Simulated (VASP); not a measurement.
Calculation: PBE GGA, VASP's PBE PAW potentials (set 64) (plane waves; VASP).

Input for VASP

**KPOINTS**
```
Automatic mesh
0
Gamma
 4 10 1
```

INCAR:
```
SYSTEM = Rh(211) slab
PREC = Normal; ENCUT = 400; LREAL = Auto
LASPH = .True.
EDIFF = 1E-6; NELM = 100; NELMIN = 4
ALGO = Normal; LMAXMIX = 4
ISMEAR = 1; SIGMA = 0.1
GGA = PE
LWAVE = .False.; LCHARG = .False.; LORBIT = 11
LVHAR = .True.
DIPOL = 0.5 0.5 0.5
LDIPOL = .True.; IDIPOL = 3
```

POSCAR:
```
Rh(211) slab
1
    6.6333449824     0.0000000000     0.0000000000
    0.0000000000     2.7080520107     0.0000000000
    0.0000000000     0.0000000000    30.7524318909
Rh
20
Direct
  0.3388264423   0.7500000000   0.2625979494
  0.6657196611   0.2500000000   0.2860363152
  0.9966627520   0.7500000000   0.3075494036
  0.3313538974   0.2500000000   0.3354483760
  0.6684401778   0.7500000000   0.3609438452
  0.0000989857   0.2500000000   0.3848194105
  0.3306523167   0.7500000000   0.4107442148
  0.6649718769   0.2500000000   0.4360554876
  0.9991889210   0.7500000000   0.4615276409
  0.3324187054   0.2500000000   0.4875687002
  0.6675812946   0.7500000000   0.5124312998
  0.0008110790   0.2500000000   0.5384723591
  0.3350281231   0.7500000000   0.5639445124
  0.6693476833   0.2500000000   0.5892557852
  0.9999010143   0.7500000000   0.6151805895
  0.3315598222   0.2500000000   0.6390561548
  0.6686461026   0.7500000000   0.6645516240
  0.0033372480   0.2500000000   0.6924505964
  0.3342803389   0.7500000000   0.7139636848
  0.6611735577   0.2500000000   0.7374020506
```

POTCAR, in this order: Rh_pv (PBE.64 set). Program: vasp_std. Read from the step before: WAVECAR.

What VASP printed:

**OUTCAR**
```
 ion  position               nearest neighbor table
   1  0.339  0.750  0.263-   4 2.62   4 2.62   2 2.66   2 2.66   3 2.66
   2  0.666  0.250  0.286-   1 2.66   1 2.66   3 2.66   3 2.66   5 2.67   5 2.67   4 2.69
   3  0.997  0.750  0.308-   1 2.66   2 2.66   2 2.66   5 2.73   6 2.74   6 2.74   4 2.74   4 2.74
  LATTYP: Found a simple orthorhombic cell.
 ALAT       =     2.7080520107
 B/A-ratio  =     2.4494895062
 C/A-ratio  =    11.3559236563
 Subroutine PRICEL returns:
 Original cell was already a primitive cell.
 Subroutine GETGRP returns: Found  4 space group operations
The static configuration has the point symmetry S_2 .
 The point group associated with its full space group is C_2h.
The dynamic configuration has the point symmetry S_2 .
 Subroutine INISYM returns: Found  4 space group operations
 Subroutine IBZKPT returns following result:
 Found     18 irreducible k-points:

 Following reciprocal coordinates:
            Coordinates               Weight
  0.000000  0.000000  0.000000      1.000000
  0.250000  0.000000  0.000000      2.000000
  0.500000  0.000000  0.000000      1.000000
  0.000000  0.100000  0.000000      2.000000
  0.250000  0.100000  0.000000      4.000000
  0.500000  0.100000  0.000000      2.000000
  0.000000  0.200000  0.000000      2.000000
  0.250000  0.200000  0.000000      4.000000
  0.500000  0.200000  0.000000      2.000000
  0.000000  0.300000  0.000000      2.000000
  0.250000  0.300000  0.000000      4.000000
  0.500000  0.300000  0.000000      2.000000
  0.000000  0.400000  0.000000      2.000000
  0.250000  0.400000  0.000000      4.000000
  0.500000  0.400000  0.000000      2.000000
  0.000000  0.500000  0.000000      1.000000
  0.250000  0.500000  0.000000      2.000000
  0.500000  0.500000  0.000000      1.000000
   k-points           NKPTS =     18   k-points in BZ     NKDIM =     18   number of bands    NBANDS=    180
   number of dos      NEDOS =    301   number of ions     NIONS =     20
   total plane-waves  NPLWV =  67200
   dimension x,y,z NGX =    32 NGY =   14 NGZ =  150
   dimension x,y,z NGXF=    64 NGYF=   28 NGZF=  300
   ions per type =              20
   PREC   = normal    normal or accurate (medium, high low for compatibility)
   ISTART =      1    job   : 0-new  1-cont  2-samecut
   ICHARG =      0    charge: 1-file 2-atom 10-const
   ISPIN  =      1    spin polarized calculation?
   LNONCOLLINEAR =      F non collinear calculations
   LSORBIT =      F    spin-orbit coupling
   INIWAV =      1    electr: 0-lowe 1-rand  2-diag
   ENCUT  =  400.0 eV  29.40 Ry    5.42 a.u.  10.82  4.42 50.15*2*pi/ulx,y,z
   NELM   =    100;   NELMIN=  4; NELMDL=  0     # of ELM steps
   EDIFF  = 0.1E-05   stopping-criterion for ELM
   LREAL  =      T    real-space projection
   NLSPLINE    = F    spline interpolate recip. space projectors
   LMAXMIX     =    4 max onsite mixed and CHGCAR
   VOSKOWN=      0    Vosko Wilk Nusair interpolation
   EDIFFG = 0.1E-04   stopping-criterion for IOM
   NSW    =      0    number of steps for IOM
   NBLOCK =      1;   KBLOCK =      1    inner block; outer block
   IBRION =     -1    ionic relax: 0-MD 1-quasi-New 2-CG
   NFREE  =      0    steps in history (QN), initial steepest desc. (CG)
   ISIF   =      2    stress and relaxation
   ISYM   =      2    0-nonsym 1-usesym 2-fastsym
   TEIN   =    0.0    initial temperature
   TEBEG  =    0.0;   TEEND  =   0.0 temperature during run
   SMASS  =  -3.00    Nose mass-parameter (am)
   PSTRESS=    0.0 pullay stress
   NELECT =     300.0000    total number of electrons
   EFERMI =   0.00;   METHOD = LEGACY
   ISMEAR =     1;   SIGMA  =   0.10  broadening in eV -4-tet -1-fermi 0-gaus
   IALGO  =     38    algorithm
   LDIAG  =      T    sub-space diagonalisation (order eigenvalues)
   IMIX   =      4    mixing-type and parameters
...
```

### OSZICAR
```
       N       E                     dE             d eps       ncg     rms          rms(c)
DAV:   1    -0.139963807366E+03   -0.13996E+03   -0.32131E-03  7692   0.357E-01    0.536E-01
DAV:   2    -0.140404964175E+03   -0.44116E+00   -0.48366E-01  8312   0.460E+00    0.675E+00
DAV:   3    -0.139962400137E+03    0.44256E+00   -0.49747E-01  8344   0.456E+00    0.532E-01
DAV:   4    -0.139961074559E+03    0.13256E-02   -0.10239E-02  6820   0.556E-01    0.153E-01
DAV:   5    -0.139961247777E+03   -0.17322E-03   -0.15599E-03  6928   0.231E-01    0.167E-01
DAV:   6    -0.139961012750E+03    0.23503E-03   -0.43371E-04  6836   0.162E-01    0.424E-02
DAV:   7    -0.139961001931E+03    0.10820E-04   -0.63419E-05  6856   0.554E-02    0.235E-02
DAV:   8    -0.139961000178E+03    0.17527E-05   -0.13537E-05  6496   0.233E-02    0.156E-02
DAV:   9    -0.139960999304E+03    0.87347E-06   -0.63863E-06  5408   0.179E-02
   1 F= -.13996100E+03 E0= -.13996289E+03  d E =0.567423E-02
```

### OUTCAR
```
------------------------ aborting loop because EDIFF is reached ----------------------------------------
  FORCE on cell =-STRESS in cart. coord.  units (eV):
  Direction    XX          YY          ZZ          XY          YZ          ZX
  --------------------------------------------------------------------------------------
  Total       -7.1897993     -8.8366207     -2.9160323      0.0000000      0.0000000     -0.1164891
  in kB      -20.8525081    -25.6287690     -8.4573413      0.0000000      0.0000000     -0.3378522
  external PRESSURE =     -18.3128728 kB  Pullay stress =       0.0000000 kB
  volume of cell :      552.42
      direct lattice vectors                 reciprocal lattice vectors
     6.633344982  0.000000000  0.000000000     0.150753504  0.000000000  0.000000000
     0.000000000  2.708052011  0.000000000     0.000000000  0.369269126  0.000000000
     0.000000000  0.000000000 30.752431891     0.000000000  0.000000000  0.032517754
 POSITION                                       TOTAL-FORCE (eV/Angst)
 -----------------------------------------------------------------------------------
      2.24755      2.03104      8.07553         0.003401      0.000000      0.009138
      4.41595      0.67701      8.79631        -0.006216      0.000000      0.006143
      6.61121      2.03104      9.45789        -0.006088      0.000000      0.007204
      2.19798      0.67701     10.31585        -0.007503     -0.000000     -0.003236
      4.43399      2.03104     11.09990         0.013929      0.000000     -0.006464
      0.00066      0.67701     11.83413         0.001950     -0.000000      0.008726
      2.19333      2.03104     12.63138        -0.000066      0.000000     -0.001716
      4.41099      0.67701     13.40977         0.016586      0.000000      0.002520
      6.62796      2.03104     14.19310        -0.002659      0.000000     -0.005660
      2.20505      0.67701     14.99392        -0.002599      0.000000      0.002454
      4.42830      2.03104     15.75851         0.002599      0.000000     -0.002454
      0.00538      0.67701     16.55933         0.002659      0.000000      0.005660
      2.22236      2.03104     17.34267        -0.016586      0.000000     -0.002520
      4.44001      0.67701     18.12105         0.000066     -0.000000      0.001716
      6.63269      2.03104     18.91830        -0.001950      0.000000     -0.008726
      2.19935      0.67701     19.65253        -0.013929      0.000000      0.006464
      4.43536      2.03104     20.43658         0.007503      0.000000      0.003236
      0.02214      0.67701     21.29454         0.006088      0.000000     -0.007204
      2.21740      2.03104     21.95612         0.006216     -0.000000     -0.006143
      4.38579      0.67701     22.67691        -0.003401      0.000000     -0.009138
 -----------------------------------------------------------------------------------
    total drift:                                0.000000      0.000000     -0.000000
  FREE ENERGIE OF THE ION-ELECTRON SYSTEM (eV)
  ---------------------------------------------------
  free  energy   TOTEN  =      -139.9609993043 eV

  energy  without entropy=     -139.9666735362  energy(sigma->0) =     -139.96289071

 total charge

# of ion       s       p       d       tot
------------------------------------------
    1        0.380   6.162   7.146  13.689
    2        0.400   6.225   7.075  13.700
    3        0.394   6.237   7.060  13.691
    4        0.408   6.296   7.061  13.765
    5        0.404   6.291   7.062  13.758
    6        0.401   6.288   7.053  13.742
    7        0.406   6.288   7.066  13.761
    8        0.405   6.288   7.059  13.752
    9        0.402   6.286   7.050  13.737
   10        0.403   6.284   7.058  13.745
   11        0.403   6.284   7.058  13.745
   12        0.402   6.286   7.050  13.737
   13        0.405   6.288   7.059  13.752
   14        0.406   6.288   7.066  13.761
   15        0.401   6.288   7.053  13.742
   16        0.404   6.291   7.062  13.758
   17        0.408   6.296   7.061  13.765
   18        0.394   6.237   7.060  13.691
   19        0.400   6.225   7.075  13.700
   20        0.380   6.162   7.146  13.689
--------------------------------------------------
tot          8.007 125.289 141.384 274.680
```
(Selected blocks of OUTCAR.)

The cell is a thin slab with vacuum, built from Rh (fcc): (211) face.
